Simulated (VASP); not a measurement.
Here is the system:

```yaml
crystal:
  lattice:
    - [3.29122, 0.00000, 0.00000]
    - [-1.64561, 2.85028, 0.00000]
    - [0.00000, 0.00000, 5.33257]
  atoms:
    - { symbol: Sc, position: [0.32679, 0.65531, 0.25403] }
    - { symbol: Sc, position: [0.67321, 0.34469, 0.74597] }
```

These are PBE GGA, VASP's PBE PAW potentials (set 64) (plane waves; VASP) values and carry that method's errors. Run with 300 eV cut-off, 6×6×3 Γ-centred mesh, Gaussian smearing of 0.14 eV, potentials Sc_sv.

The run has a spin-polarised start, with parallel moments on both sites.

### Question
Estimate the cell moment, energy per atom (σ→0), largest force.

### Answer

```yaml
cell_moment: 0.78 μB
energy per atom (σ→0): -6.238 eV/atom
largest_force: 0.159 eV/Å
```

### Question
Give the moment on each site (PAW-sphere projection).

### Answer

```json
[
 {"site": "Sc1", "moment (μB)": "0.21"},
 {"site": "Sc2", "moment (μB)": "0.21"}
]
```

Real scandium metal is paramagnetic, with no ordered moment. The ferromagnetic moment here comes from a single coarse k-mesh, and its convergence with mesh and smearing wasn't tested, so it shouldn't be read as a property of the metal.

Total energies compare only between runs with the same potentials, cut-off and functional.

The structure comes from a computed database's Sc entry; how it stands against other phases isn't given here. The cell was not relaxed at this level, atoms are displaced from their ideal sites.
